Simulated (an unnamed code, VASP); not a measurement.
# Ni (Ni wire along [100], 16 atoms a period): VASP beside the unnamed code, part 2 of 3

Aim: how closely do two programs agree when they are given the same cell, functional and k mesh? Of the first pair: The structure shown is the start of the unnamed-code relaxation below; VASP solves that cell, so the two are compared at the walk's first step.

VASP 6.6.1 and the unnamed code.

So far: Starting point; the unnamed code: relaxation, PBE.

### 3. VASP: single point, PBE, start cell, pair 1

Level of this step: PBE, spin-polarised from a ferromagnetic start; plane waves and PAW (Ni) (VASP).

The same cell, functional, mesh and smearing now go to VASP, with its own data sets.

Lines of VASP's logs that name or quote its potential files are left out.

INCAR

```
SYSTEM = Ni
PREC = Accurate
ENCUT = 520
EDIFF = 1E-06
NELM = 200
ISMEAR = -1
SIGMA = 0.05
LREAL = .FALSE.
ALGO = Normal
GGA = PE
NBANDS = 114
ISPIN = 2
MAGMOM = 0.8 0.77 0.74 0.71 0.74 0.73 0.72 0.74 0.68 0.76 0.7 0.76 0.79 0.75 0.74 0.74
LASPH = .TRUE.
LMAXMIX = 4
LORBIT = 11
LWAVE = .FALSE.
LCHARG = .FALSE.
ISIF = 2
GGA_COMPAT = .FALSE.
```

POSCAR

```
Ni
1.0
   13.8400000000      0.0000000000      0.0000000000
    0.0000000000     12.0800000000      0.0000000000
    0.0000000000      0.0000000000      3.5200000000
Ni
16
Direct
    0.2456647399      0.4271523179      0.0000000000
    0.3728323699      0.2814569536      0.0000000000
    0.3728323699      0.5728476821      0.0000000000
    0.5000000000      0.4271523179      0.0000000000
    0.5000000000      0.7185430464      0.0000000000
    0.6271676301      0.2814569536      0.0000000000
    0.6271676301      0.5728476821      0.0000000000
    0.7543352601      0.4271523179      0.0000000000
    0.3728323699      0.4271523179      0.5000000000
    0.3728323699      0.7185430464      0.5000000000
    0.5000000000      0.2814569536      0.5000000000
    0.5000000000      0.5728476821      0.5000000000
    0.6271676301      0.4271523179      0.5000000000
    0.6271676301      0.7185430464      0.5000000000
    0.7543352601      0.2814569536      0.5000000000
    0.7543352601      0.5728476821      0.5000000000
```

KPOINTS

```
Automatic mesh
0
Gamma
1 1 23
0 0 0
```

The projector-augmented-wave data sets are Ni (PBE family, release 64).

Started as:

```
> export OMP_NUM_THREADS=3
> mpirun -np 1 vasp_std
```

Numbers of over 12 decimals in the logs are rounded to 6 here.

Output:

```text
[banner, memory and clock lines left out]
running    1 mpi-ranks, on    1 nodes
 distrk:  each k-point on    1 cores,    1 groups
 distr:  one band on    1 cores,    1 groups
 Offloading initialized ...    1 GPUs detected
 POSCAR found type information on POSCAR Ni
 POSCAR found :  1 types and      16 ions
 LDA part: xc-table for (Slater+PW92), standard interpolation
 POSCAR, INCAR and KPOINTS ok, starting setup
 FFT: planning ... GRIDC
 FFT: planning ... GRID_SOFT
 FFT: planning ... GRID
 WAVECAR not read
 entering main loop
       N       E                     dE             d eps       ncg     rms          rms(c)
DAV:   1     0.112216560877E+04    0.11222E+04   -0.66654E+04  5472   0.142E+03
DAV:   2     0.561253247087E+01   -0.11166E+04   -0.10542E+04  5472   0.316E+02
DAV:   3    -0.835427880800E+02   -0.89155E+02   -0.79601E+02  5788   0.125E+02
DAV:   4    -0.859937634055E+02   -0.24510E+01   -0.24294E+01  5968   0.227E+01
DAV:   5    -0.860426647404E+02   -0.48901E-01   -0.48897E-01  7704   0.213E+00    0.336E+01
DAV:   6    -0.100308387615E+03   -0.14266E+02   -0.11512E+02  5932   0.139E+02    0.710E+01
DAV:   7    -0.903730744815E+02    0.99353E+01   -0.12571E+02  5992   0.123E+02    0.504E+01
DAV:   8    -0.839755834298E+02    0.63975E+01   -0.46575E+01  6042   0.856E+01    0.487E+01
DAV:   9    -0.818047648173E+02    0.21708E+01   -0.47120E+01  6318   0.696E+01    0.447E+01
DAV:  10    -0.788687257199E+02    0.29360E+01   -0.23078E+01  6292   0.588E+01    0.372E+01
DAV:  11    -0.770410022070E+02    0.18277E+01   -0.15472E+01  6504   0.568E+01    0.413E+01
DAV:  12    -0.760463499526E+02    0.99465E+00   -0.26817E+01  6530   0.421E+01    0.316E+01
DAV:  13    -0.748210481566E+02    0.12253E+01   -0.10339E+01  6074   0.376E+01    0.242E+01
DAV:  14    -0.739589296715E+02    0.86212E+00   -0.47314E+00  6494   0.240E+01    0.202E+01
[...]
DAV:  41    -0.732237347252E+02   -0.12273E-03   -0.19637E-05  5570   0.381E-02    0.427E-02
DAV:  42    -0.732238350854E+02   -0.10036E-03   -0.73813E-06  5552   0.261E-02    0.260E-02
DAV:  43    -0.732239262322E+02   -0.91147E-04   -0.61768E-06  5066   0.239E-02    0.161E-02
DAV:  44    -0.732239695290E+02   -0.43297E-04   -0.37988E-06  4832   0.151E-02    0.974E-03
DAV:  45    -0.732239905167E+02   -0.20988E-04   -0.18980E-06  4044   0.856E-03    0.706E-03
DAV:  46    -0.732239976741E+02   -0.71575E-05   -0.66014E-07  3820   0.528E-03    0.700E-03
DAV:  47    -0.732240003918E+02   -0.27177E-05   -0.38625E-07  3620   0.485E-03    0.410E-03
DAV:  48    -0.732240010649E+02   -0.67305E-06   -0.21466E-07  3628   0.355E-03
   1 F= -.73224001E+02 E0= -.73080122E+02  d E =-.287758E+00  mag=    11.6414
```

Parts of OUTCAR (step 3):

```text
ion  position               nearest neighbor table
   1  0.246  0.427  0.000-   3 2.49   9 2.49   9 2.49   2 2.49
   2  0.373  0.281  0.000-   1 2.49  11 2.49  11 2.49   9 2.49   9 2.49   4 2.49
   3  0.373  0.573  0.000-   1 2.49   9 2.49   9 2.49   4 2.49  12 2.49  12 2.49  10 2.49  10 2.49
                             5 2.49
   4  0.500  0.427  0.000-  12 2.49  12 2.49   3 2.49   7 2.49  13 2.49   9 2.49   9 2.49  13 2.49
                            11 2.49  11 2.49   6 2.49   2 2.49
   5  0.500  0.719  0.000-  10 2.49  14 2.49  10 2.49  14 2.49  12 2.49  12 2.49   3 2.49   7 2.49

  LATTYP: Found a simple orthorhombic cell.
 ALAT       =     3.5200000000
 B/A-ratio  =     3.4318181818
 C/A-ratio  =     3.9318181818

 Subroutine GETGRP returns: Found  2 space group operations
 (whereof  2 operations were pure point group operations)

The static configuration has the point symmetry C_1h.

 Found     12 irreducible k-points:

   k-points           NKPTS =     12   k-points in BZ     NKDIM =     12   number of bands    NBANDS=    114

   dimension x,y,z NGX =   108 NGY =   90 NGZ =   28
   dimension x,y,z NGXF=   216 NGYF=  180 NGZF=   56

   ENCUT  =  520.0 eV  38.22 Ry    6.18 a.u.  25.73 22.46  6.54*2*pi/ulx,y,z

   NELECT =     160.0000    total number of electrons

 k-points in reciprocal lattice and weights: Automatic mesh
   0.00000000  0.00000000  0.00000000       0.043
   0.00000000  0.00000000  0.04347826       0.087
   0.00000000  0.00000000  0.08695652       0.087
   0.00000000  0.00000000  0.13043478       0.087
   0.00000000  0.00000000  0.17391304       0.087
   0.00000000  0.00000000  0.21739130       0.087
   0.00000000  0.00000000  0.26086957       0.087
   0.00000000  0.00000000  0.30434783       0.087
   0.00000000  0.00000000  0.34782609       0.087
   0.00000000  0.00000000  0.39130435       0.087
   0.00000000  0.00000000  0.43478261       0.087
   0.00000000  0.00000000  0.47826087       0.087

 average (electrostatic) potential at core
       1 -90.9646       2 -91.0940       3 -91.3039       4 -91.5094       5 -91.1605
       6 -91.1739       7 -91.4488       8 -91.1844       9 -91.4331      10 -90.9284
      11 -91.1755      12 -91.5439      13 -91.5491      14 -91.0604      15 -90.9270
      16 -91.0736

 E-fermi :  -0.1255

 spin component 1
 k-point     1 :       0.0000    0.0000    0.0000
  band No.  band energies     occupation
    ...
     83      -0.6655      0.99998
     84      -0.6529      0.99997
     85      -0.5812      0.99989
     86      -0.5214      0.99964
     87      -0.3574      0.99041
     88       0.0280      0.04436
     89       0.2838      0.00028
     90       0.7861      0.00000
     91       1.3180      0.00000
     92       1.7897      0.00000
    ...

 k-point     2 :       0.0000    0.0000    0.0435
  band No.  band energies     occupation
    ...
     83      -0.6718      0.99998
     84      -0.6647      0.99998
     85      -0.5948      0.99992
     86      -0.5417      0.99976
     87      -0.3217      0.98064
     88       0.0455      0.03168
     89       0.3036      0.00019
     90       0.8173      0.00000
     91       1.3513      0.00000
     92       1.8056      0.00000
    ...

 k-point     3 :       0.0000    0.0000    0.0870
  band No.  band energies     occupation
    ...
     83      -0.6888      0.99999
     84      -0.6857      0.99999
     85      -0.6246      0.99995
     86      -0.5746      0.99987
     87      -0.2413      0.91015
     88       0.0997      0.01094
     89       0.3594      0.00006
     90       0.9098      0.00000
     91       1.4468      0.00000
     92       1.8533      0.00000
    ...

 k-point     4 :       0.0000    0.0000    0.1304
  band No.  band energies     occupation
    ...
     83      -0.7088      0.99999
     84      -0.6832      0.99999
     85      -0.6444      0.99997
     86      -0.6019      0.99993
     87      -0.1401      0.57272
     88       0.1960      0.00161
     89       0.4454      0.00001
     90       1.0601      0.00000
     91       1.5949      0.00000
     92       1.9318      0.00000
    ...

 k-point     5 :       0.0000    0.0000    0.1739
  band No.  band energies     occupation
    ...
     82      -0.7827      1.00000
     83      -0.7202      0.99999
     84      -0.6722      0.99998
     85      -0.6338      0.99996
     86      -0.5960      0.99992
     87      -0.0270      0.12247
     88       0.3392      0.00009
     89       0.5590      0.00000
     90       1.2611      0.00000
     91       1.7833      0.00000
    ...

 k-point     6 :       0.0000    0.0000    0.2174
  band No.  band energies     occupation
    ...
     82      -0.7585      1.00000
     83      -0.7250      0.99999
     84      -0.6805      0.99998
     85      -0.6468      0.99997
     86      -0.4785      0.99914
     87       0.1006      0.01075
     88       0.5276      0.00000
     89       0.7009      0.00000
     90       1.5036      0.00000
     91       1.7725      0.00000
    ...

  Total      -11.0892333     -9.6504073    -16.3917086     -0.0606436      0.0000000      0.0000000
  in kB      -30.1902295    -26.2730529    -44.6261191     -0.1651010      0.0000000      0.0000000
  external PRESSURE =     -33.6964671 kB  Pullay stress =       0.0000000 kB

  energy-cutoff  :      520.00
  volume of cell :      588.50
      direct lattice vectors                 reciprocal lattice vectors
    13.840000000  0.000000000  0.000000000     0.072254335  0.000000000  0.000000000
     0.000000000 12.080000000  0.000000000     0.000000000  0.082781457  0.000000000
     0.000000000  0.000000000  3.520000000     0.000000000  0.000000000  0.284090909

 POSITION                                       TOTAL-FORCE (eV/Angst)
 -----------------------------------------------------------------------------------
      3.40000      5.16000      0.00000         1.373023      0.002495      0.000000
      5.16000      3.40000      0.00000         0.321129      0.800220      0.000000
      5.16000      6.92000      0.00000        -0.112932      0.033076      0.000000
      6.92000      5.16000      0.00000        -0.351293     -0.517514      0.000000
      6.92000      8.68000      0.00000        -0.161813     -0.429717      0.000000
      8.68000      3.40000      0.00000         0.107124      0.333893      0.000000
      8.68000      6.92000      0.00000         0.397377      0.374635      0.000000
     10.44000      5.16000      0.00000        -0.406768     -0.158970      0.000000
      5.16000      5.16000      1.76000        -0.522907     -0.109575      0.000000
      5.16000      8.68000      1.76000         0.692190     -0.627049      0.000000
      6.92000      3.40000      1.76000         0.047161      0.418550      0.000000
      6.92000      6.92000      1.76000         0.027693      0.480992      0.000000
      8.68000      5.16000      1.76000         0.418256     -0.146269      0.000000
      8.68000      8.68000      1.76000        -0.429306     -0.738156      0.000000
     10.44000      3.40000      1.76000        -0.663400      0.707997      0.000000
     10.44000      6.92000      1.76000        -0.735533     -0.424607      0.000000
 -----------------------------------------------------------------------------------
    total drift:                                0.000276      0.000866     -0.000009

  FREE ENERGIE OF THE ION-ELECTRON SYSTEM (eV)
  ---------------------------------------------------
  free  energy   TOTEN  =       -73.2240010649 eV

  energy  without entropy=      -72.9362432254  energy(sigma->0) =      -73.08012215

 total charge
# of ion       s       p       d       tot
------------------------------------------
    1        0.441   0.151   8.355   8.947
    2        0.449   0.244   8.333   9.026
    3        0.473   0.385   8.299   9.157
    4        0.491   0.488   8.315   9.294
    5        0.465   0.341   8.317   9.123
    6        0.464   0.338   8.316   9.118
    7        0.485   0.461   8.302   9.248
    8        0.465   0.343   8.312   9.119
    9        0.475   0.433   8.289   9.198
   10        0.446   0.194   8.354   8.994
   11        0.469   0.338   8.318   9.125
   12        0.489   0.493   8.306   9.288
   13        0.487   0.492   8.305   9.285
   14        0.451   0.243   8.338   9.032
   15        0.446   0.195   8.355   8.996
   16        0.451   0.245   8.335   9.031
--------------------------------------------------
tot          7.447   5.384 133.150 145.981

 magnetization (x)
# of ion       s       p       d       tot
------------------------------------------
    1        0.008  -0.000   0.876   0.884
    2        0.002  -0.009   0.828   0.821
    3       -0.009  -0.024   0.775   0.743
    4       -0.007  -0.025   0.700   0.668
    5       -0.006  -0.018   0.725   0.701
    6       -0.006  -0.021   0.761   0.734
    7       -0.007  -0.024   0.713   0.682
    8       -0.004  -0.021   0.763   0.738
    9       -0.010  -0.024   0.710   0.676
   10       -0.005  -0.006   0.800   0.789
   11       -0.005  -0.021   0.733   0.707
   12       -0.008  -0.025   0.672   0.640
   13       -0.009  -0.025   0.679   0.646
   14        0.004  -0.011   0.799   0.793
   15       -0.007  -0.006   0.793   0.780
   16        0.001  -0.010   0.807   0.797
--------------------------------------------------
tot         -0.067  -0.269  12.134  11.798

[... 6 further parts left out ...]
```

The magnetic state follows from one typed start and may not be the lowest.

### 4. Comparison

Known differences besides the potentials themselves: VASP starts from the moments at which the unnamed code ended; the data sets hold 288 valence electrons in the unnamed code (on its default PAW (the set named soft_2) files) and 160 in VASP; the cutoff is 420 eV in the unnamed code and 520 eV in VASP. Total energies have different zeros and are not compared.

Forces on 7 of the 16 atoms, those with the largest forces and the largest differences (eV/Å; atoms numbered as in POSCAR):

| atom | unnamed code x, y, z | VASP x, y, z |
| --- | --- | --- |
| Ni1 | 1.389, 0.003, 0.000 | 1.373, 0.002, 0.000 |
| Ni2 | 0.331, 0.810, 0.000 | 0.321, 0.800, 0.000 |
| Ni4 | -0.354, -0.527, 0.000 | -0.351, -0.518, 0.000 |
| Ni10 | 0.701, -0.636, 0.000 | 0.692, -0.627, 0.000 |
| Ni14 | -0.436, -0.751, 0.000 | -0.429, -0.738, 0.000 |
| Ni15 | -0.671, 0.720, 0.000 | -0.663, 0.708, 0.000 |
| Ni16 | -0.745, -0.432, 0.000 | -0.736, -0.425, 0.000 |

The forces differ by 6.9 meV/Å r.m.s., which is 1.7 % of the r.m.s. force of 0.409 eV/Å (both taken over all components). Moments aren't recorded for both runs of this pair, so they may hold unlike magnetic states.

### 5. The unnamed code: relaxation, PBE

This run makes the geometry at which the two programs are then compared. The cell compared in this pair holds 405.23 Å³, against 588.50 Å³ for the pair before.

The structure compared here is the end of the unnamed-code relaxation.

This is the run of step 2 again, met here at its other cell.

(Part 2 of 3 ends here.)

[Lines on the potential files, build, host, timing and source positions are cut from VASP's logs without a mark.]

[Logs are printed without paths, hosts, clocks, repeated set-up lines and the standing remarks that a program may print on its own settings, such as how far it seeks lower states.]

[Hosts, paths, dates, database ids (printed as entryN), source tags and the programs' standing remarks are cut or masked in the printed files.]

[VASP runs that did not converge can be left out without a line of their own.]
